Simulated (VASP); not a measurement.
# A point defect in a supercell of LaCu2

Wanted: what a point defect costs in LaCu2 and how the lattice relaxes round it. The start is a cell from a database of measured crystal structures.

Method: LDA; plane waves and PAW (La, Cu), in VASP 6.6.1.

## 1. The structure

It takes space group P6/mmm (No. 191, hexagonal). The conventional cell has a = 4.345 Å, b = 4.345 Å, c = 3.819 Å, α = 90.00°, β = 90.00°, γ = 120.00°. Nearest to La lie 12 Cu at 3.15 Å. Cu has 3 Cu at 2.51 Å and 6 La at 3.15 Å nearest. Farther neighbours are not listed.

As a file:

```
La Cu
1.0
     4.34500    0.00000    0.00000
    -2.17250    3.76288    0.00000
     0.00000    0.00000    3.81900
La Cu
1 2
Direct
  0.00000 0.00000 0.00000
  0.66667 0.33333 0.50000
  0.33333 0.66667 0.50000
```

## 2. The host at zero pressure

The later steps need the crystal at this functional's own lattice; a raised cutoff keeps the stress reliable while the cell changes.

Input file INCAR:

```
SYSTEM = LaCu2
PREC = Accurate
ENCUT = 390
EDIFF = 1E-06
NELM = 120
ISMEAR = 1
SIGMA = 0.15
LREAL = .FALSE.
ALGO = Normal
GGA = CA
NBANDS = 22
LORBIT = 11
LWAVE = .FALSE.
LCHARG = .FALSE.
KPAR = 4
IBRION = 2
NSW = 40
ISIF = 3
EDIFFG = -0.02
POTIM = 0.4
```

Input file POSCAR:

```
LaCu2
1.0
    4.3450000000      0.0000000000      0.0000000000
   -2.1725000000      3.7628803794      0.0000000000
    0.0000000000      0.0000000000      3.8190000000
La Cu
1 2
Direct
    0.0000000000      0.0000000000      0.0000000000
    0.6666666667      0.3333333333      0.5000000000
    0.3333333333      0.6666666667      0.5000000000
```

Input file KPOINTS:

```
Automatic mesh
0
Gamma
6 6 6
0 0 0
```

Potentials, in the order of the species: La and Cu (LDA family, release 64).

Started as:

```
> mpirun -np 4 vasp_std
```

What it wrote:

```text
[banner, memory and clock lines left out]
running    4 mpi-ranks, on    1 nodes
 distrk:  each k-point on    1 cores,    4 groups
 distr:  one band on    1 cores,    1 groups

 POSCAR found type information on POSCAR LaCu
 POSCAR found :  2 types and       3 ions
 LDA part: xc-table for (Slater(with rela. corr.)+CA(PZ))
 , standard interpolation
 POSCAR, INCAR and KPOINTS ok, starting setup
 FFT: planning ... GRIDC
 FFT: planning ... GRID_SOFT
 FFT: planning ... GRID
 WAVECAR not read
 entering main loop
       N       E                     dE             d eps       ncg     rms          rms(c)
DAV:   1     0.237641033368E+03    0.23764E+03   -0.10633E+04  1232   0.192E+03
DAV:   2     0.122869170310E+02   -0.22535E+03   -0.20943E+03  1496   0.325E+02
DAV:   3    -0.154149966746E+02   -0.27702E+02   -0.25694E+02  1830   0.150E+02
DAV:   4    -0.188033956536E+02   -0.33884E+01   -0.31350E+01  2386   0.416E+01
DAV:   5    -0.190493646019E+02   -0.24597E+00   -0.22347E+00  2044   0.112E+01    0.210E+01
DAV:   6    -0.249195012771E+02   -0.58701E+01   -0.20207E+02  1808   0.288E+02    0.187E+01
DAV:   7    -0.164008428424E+02    0.85187E+01   -0.51351E+01  1610   0.109E+02    0.606E+00
DAV:   8    -0.161257049679E+02    0.27514E+00   -0.39031E+00  2006   0.202E+01    0.473E+00
DAV:   9    -0.153244049374E+02    0.80130E+00   -0.38197E+00  1972   0.314E+01    0.836E-01
DAV:  10    -0.154058264453E+02   -0.81422E-01   -0.84771E-01  2088   0.782E+00    0.122E+00
DAV:  11    -0.153852131554E+02    0.20613E-01   -0.69024E-02  2218   0.362E+00    0.672E-01
DAV:  12    -0.153786016734E+02    0.66115E-02   -0.24742E-02  2386   0.217E+00    0.229E-01
DAV:  13    -0.153781905291E+02    0.41114E-03   -0.10252E-02  2154   0.167E+00    0.113E-01
DAV:  14    -0.153781060200E+02    0.84509E-04   -0.14392E-03  2076   0.436E-01    0.661E-02
DAV:  15    -0.153780501634E+02    0.55857E-04   -0.21033E-04  2318   0.131E-01    0.322E-02
DAV:  16    -0.153780378306E+02    0.12333E-04   -0.21435E-04  2242   0.234E-01    0.175E-02
DAV:  17    -0.153780375562E+02    0.27443E-06   -0.19818E-05  1940   0.419E-02    0.147E-02
DAV:  18    -0.153780336693E+02    0.38869E-05   -0.22412E-05  2310   0.648E-02    0.390E-03
DAV:  19    -0.153780337496E+02   -0.80322E-07   -0.12364E-06  1126   0.152E-02
   1 F= -.15378034E+02 E0= -.15377876E+02  d E =-.153780E+02
 curvature:   0.00 expect dE= 0.000E+00 dE for cont linesearch  0.000E+00
 trial: gam= 0.00000 g(F)=  0.308E-44 g(S)=  0.230E+00 ort = 0.000E+00 (trialstep = 0.100E+01)
 search vector abs. value=  0.230E+00
 bond charge predicted
       N       E                     dE             d eps       ncg     rms          rms(c)
DAV:   1    -0.221103913012E+02   -0.67324E+01   -0.94420E+01  1406   0.164E+02    0.269E+01
DAV:   2    -0.279492020086E+02   -0.58388E+01   -0.16446E+02  1452   0.317E+02    0.188E+01
DAV:   3    -0.166429362262E+02    0.11306E+02   -0.43794E+01  1504   0.119E+02    0.602E+00
DAV:   4    -0.169543411010E+02   -0.31140E+00   -0.26504E+00  1852   0.171E+01    0.620E+00
DAV:   5    -0.170695487626E+02   -0.11521E+00   -0.37463E-01  1988   0.812E+00    0.587E+00
DAV:   6    -0.159494339423E+02    0.11201E+01   -0.67187E+00  1726   0.206E+01    0.687E+00
DAV:   7    -0.155642985254E+02    0.38514E+00   -0.26502E+00  2112   0.245E+01    0.394E+00
DAV:   8    -0.155309031869E+02    0.33395E-01   -0.28949E-01  2268   0.650E+00    0.272E+00
DAV:   9    -0.154902277257E+02    0.40675E-01   -0.15612E-01  1842   0.506E+00    0.132E+00
DAV:  10    -0.154992982962E+02   -0.90706E-02   -0.10337E-02  2060   0.117E+00    0.112E+00
DAV:  11    -0.154887117570E+02    0.10587E-01   -0.36524E-02  1842   0.250E+00    0.431E-01
DAV:  12    -0.154880399046E+02    0.67185E-03   -0.78532E-03  2350   0.933E-01    0.246E-01
DAV:  13    -0.154881177052E+02   -0.77801E-04   -0.18983E-04  1874   0.124E-01    0.259E-01
DAV:  14    -0.154879314054E+02    0.18630E-03   -0.23749E-04  1854   0.236E-01    0.211E-01
DAV:  15    -0.154878206939E+02    0.11071E-03   -0.11330E-03  1770   0.546E-01    0.653E-02
DAV:  16    -0.154878441370E+02   -0.23443E-04   -0.12715E-04  2194   0.114E-01    0.428E-02
DAV:  17    -0.154878512033E+02   -0.70663E-05   -0.12421E-05  2056   0.510E-02    0.199E-02
DAV:  18    -0.154878520645E+02   -0.86119E-06   -0.22589E-06  1494   0.193E-02
   2 F= -.15487852E+02 E0= -.15488032E+02  d E =-.109818E+00
[... from here on, the cycles between the ionic steps are left out ...]
   3 F= -.15489183E+02 E0= -.15489344E+02  d E =-.111149E+00
   4 F= -.15489169E+02 E0= -.15489335E+02  d E =-.111136E+00
   5 F= -.15489275E+02 E0= -.15489420E+02  d E =-.105415E-03
   6 F= -.15489281E+02 E0= -.15489434E+02  d E =-.111913E-03
   7 F= -.15489284E+02 E0= -.15489434E+02  d E =-.114849E-03
   8 F= -.15489279E+02 E0= -.15489426E+02  d E =-.109662E-03
   9 F= -.15489409E+02 E0= -.15489541E+02  d E =-.129771E-03
 trial-energy change:   -0.000130  1 .order   -0.000114   -0.000148   -0.000080
 step:   1.3641(harm=  2.1186)  dis= 0.00000  next Energy=   -15.489426 (dE=-0.147E-03)
 bond charge predicted
       N       E                     dE             d eps       ncg     rms          rms(c)
DAV:   1    -0.154895665485E+02   -0.15710E-03   -0.37803E-03  1816   0.106E+00    0.823E-02
DAV:   2    -0.154895170162E+02    0.49532E-04   -0.10521E-03  1628   0.695E-01    0.582E-02
DAV:   3    -0.154894567446E+02    0.60272E-04   -0.33672E-04  1648   0.431E-01    0.262E-02
DAV:   4    -0.154894449872E+02    0.11757E-04   -0.57110E-05  2120   0.974E-02    0.885E-03
DAV:   5    -0.154894439288E+02    0.10584E-05   -0.36762E-06  1432   0.325E-02    0.526E-03
DAV:   6    -0.154894435901E+02    0.33867E-06   -0.60201E-06  1700   0.333E-02
  10 F= -.15489444E+02 E0= -.15489568E+02  d E =-.164464E-03
 curvature:  -0.81 expect dE=-0.444E-04 dE for cont linesearch -0.176E-04
 trial: gam=-0.19925 g(F)=  0.371E-45 g(S)=  0.551E-04 ort = 0.669E-04 (trialstep = 0.105E+01)
 search vector abs. value=  0.365E-04
 reached required accuracy - stopping structural energy minimisation
```

It took 38 s on 4 MPI ranks of AMD EPYC 9R45, shared host; peak memory 0.65 GiB.

The logs omit lines about the potential files and the build; timing stands in the text.

From OUTCAR (step 2):

```text
ion  position               nearest neighbor table
   1  0.000  0.000  0.000-   2 3.15   3 3.15   2 3.15   3 3.15   3 3.15   3 3.15   2 3.15   2 3.15
                             2 3.15   2 3.15   3 3.15   3 3.15
   2  0.667  0.333  0.500-   3 2.51   3 2.51   3 2.51   1 3.15   1 3.15   1 3.15   1 3.15   1 3.15
                             1 3.15
   3  0.333  0.667  0.500-   2 2.51   2 2.51   2 2.51   1 3.15   1 3.15   1 3.15   1 3.15   1 3.15
                             1 3.15

  LATTYP: Found a hexagonal cell.
 ALAT       =     4.3450000000
 C/A-ratio  =     0.8789413119

 Subroutine GETGRP returns: Found 24 space group operations
 (whereof 24 operations were pure point group operations)

The static configuration has the point symmetry D_6h.

 Found     28 irreducible k-points:

   k-points           NKPTS =     28   k-points in BZ     NKDIM =     28   number of bands    NBANDS=     22

   dimension x,y,z NGX =    28 NGY =   28 NGZ =   28
   dimension x,y,z NGXF=    56 NGYF=   56 NGZF=   56

   ENCUT  =  390.0 eV  28.66 Ry    5.35 a.u.   7.00  7.00  6.15*2*pi/ulx,y,z

   NELECT =      33.0000    total number of electrons

 k-points in reciprocal lattice and weights: Automatic mesh
   0.00000000  0.00000000  0.00000000       0.005
   0.16666667  0.00000000  0.00000000       0.028
   0.33333333  0.00000000  0.00000000       0.028
   0.50000000  0.00000000  0.00000000       0.014
   0.16666667  0.16666667  0.00000000       0.028
   0.33333333  0.16666667  0.00000000       0.056
   0.33333333  0.33333333  0.00000000       0.009
   0.00000000  0.00000000  0.16666667       0.009
   0.16666667  0.00000000  0.16666667       0.056
[...]
0.33333333  0.16666667  0.50000000       0.056
   0.33333333  0.33333333  0.50000000       0.009

 average (electrostatic) potential at core
       1 -95.6605       2 -64.1531       3 -64.1531

 E-fermi :   8.0732

 k-point     1 :       0.0000    0.0000    0.0000
  band No.  band energies     occupation
    ...
     11       4.8816      2.00000
     12       4.8816      2.00000
     13       5.1165      2.00000
     14       5.2755      2.00000
     15       5.2755      2.00000
     16       8.3222     -0.04068
     17       8.3222     -0.04068
     18       8.6671     -0.00000
     19       9.8450     -0.00000
     20      10.0099     -0.00000
    ...

 k-point     2 :       0.1667    0.0000    0.0000
  band No.  band energies     occupation
    ...
     12       5.0206      2.00000
     13       5.1652      2.00000
     14       5.3303      2.00000
     15       5.3447      2.00000
     16       7.7552      2.01065
     17       8.5946     -0.00001
     18       8.7650     -0.00000
     19       9.9279     -0.00000
     20      10.1162     -0.00000
     21      10.2285     -0.00000
    ...

 k-point     3 :       0.3333    0.0000    0.0000
  band No.  band energies     occupation
    ...
     12       5.0513      2.00000
     13       5.2730      2.00000
     14       5.4520      2.00000
     15       5.4842      2.00000
     16       6.9427      2.00000
     17       8.8444     -0.00000
     18       9.1516     -0.00000
     19       9.7876     -0.00000
     20      10.0912     -0.00000
     21      10.2018     -0.00000
    ...

  Total       -0.0233022     -0.0233022     -0.0565104      0.0000000      0.0000000      0.0000000
  in kB       -0.6513345     -0.6513345     -1.5795575      0.0000000      0.0000000      0.0000000
  external PRESSURE =      -0.9607422 kB  Pullay stress =       0.0000000 kB

  energy-cutoff  :      390.00
  volume of cell :       57.32
      direct lattice vectors                 reciprocal lattice vectors
     4.219276563  0.000000000 -0.000000000     0.237007455  0.136836318 -0.000000000
    -2.109638282  3.654000689  0.000000000    -0.000000000  0.273672636 -0.000000000
     0.000000000  0.000000000  3.717894080     0.000000000  0.000000000  0.268969470

 POSITION                                       TOTAL-FORCE (eV/Angst)
 -----------------------------------------------------------------------------------
      0.00000      0.00000     -0.00000        -0.000000     -0.000000      0.000000
      2.10964      1.21800      1.85895        -0.000000     -0.000000      0.000000
     -0.00000      2.43600      1.85895         0.000000      0.000000     -0.000000
 -----------------------------------------------------------------------------------
    total drift:                               -0.000000      0.000000     -0.000000

  FREE ENERGIE OF THE ION-ELECTRON SYSTEM (eV)
  ---------------------------------------------------
  free  energy   TOTEN  =       -15.4894435901 eV

  energy  without entropy=      -15.4898169238  energy(sigma->0) =      -15.48956803

 reached required accuracy - stopping structural energy minimisation

 total charge
# of ion       s       p       d       f       tot
--------------------------------------------------
    1        2.069   5.602   0.794   0.146   8.611
    2        0.582   0.321   9.147   0.000  10.050
    3        0.582   0.321   9.147   0.000  10.050
--------------------------------------------------
tot          3.233   6.244  19.089   0.146  28.711

[... 3 further parts left out ...]
```

This run has no spin polarisation. Its electron count is odd, so without a moment it is a metal by construction. The k-mesh is coarse for a metal. After so large a change of volume the plane waves of the start cell no longer fit, so the final stress carries a basis-set error. The run keeps the 24 symmetry operations of its start, so it cannot find a distortion of lower symmetry.

Relaxation path:

```
step  energy less that of the first step (eV)  largest force (eV/Å)  pressure (GPa)  volume (Å³)
   1                                   0.0000                0.0000           -6.23        62.44
   2                                  -0.1098                0.0000            0.93        56.77
   3                                  -0.1111                0.0000           -0.14        57.32
   4                                  -0.1111                0.0000            0.21        57.22
   5                                  -0.1112                0.0000           -0.25        57.39
   6                                  -0.1112                0.0000           -0.06        57.33
   7                                  -0.1113                0.0000            0.12        57.35
   8                                  -0.1112                0.0000           -0.12        57.38
   9                                  -0.1114                0.0000           -0.08        57.34
  10                                  -0.1114                0.0000           -0.10        57.32
```

```
conventional cell, symmetrised  before  after  change
                         a (Å)   4.345  4.219  -2.9 %
                         b (Å)   4.345  4.219  -2.9 %
                         c (Å)   3.819  3.718  -2.6 %
              volume (Å³/atom)   20.81  19.11  -8.2 %
```

The relaxed structure:

```
La Cu
1.0
     4.21928    0.00000    0.00000
    -2.10964    3.65400    0.00000
     0.00000    0.00000    3.71789
La Cu
1 2
Cartesian
  0.0000 0.0000 0.0000
  2.1096 1.2180 1.8589
  0.0000 2.4360 1.8589
```

Numbers from this step:

| Quantity | Value |
| --- | --- |
| electronic cycles | 97 |
| electrons | 33 |
| free energy (TOTEN) | -15.49 eV |
| energy at zero smearing | -15.49 eV |
| Fermi energy | 8.073 eV |
| labelled metallic, from the levels on this mesh | yes |

The run ended after 10 ionic steps, 0.111 eV below its first step, once forces and stress met EDIFFG = -0.02.

(Continued in part 2 of 3.)

[Lines on the potential files, build, host, timing and source positions are cut from VASP's logs without a mark.]

[Logs are printed without paths, hosts, clocks, repeated set-up lines and the standing remarks that a program may print on its own settings, such as how far it seeks lower states.]

[Hosts, paths, dates, database ids (printed as entryN), source tags and the programs' standing remarks are cut or masked in the printed files.]

[In band tables of VASP the shares of atoms and orbitals are scaled to a sum of 1 inside the atoms' spheres.]

[Runs that stopped without an error message from VASP are left out.]
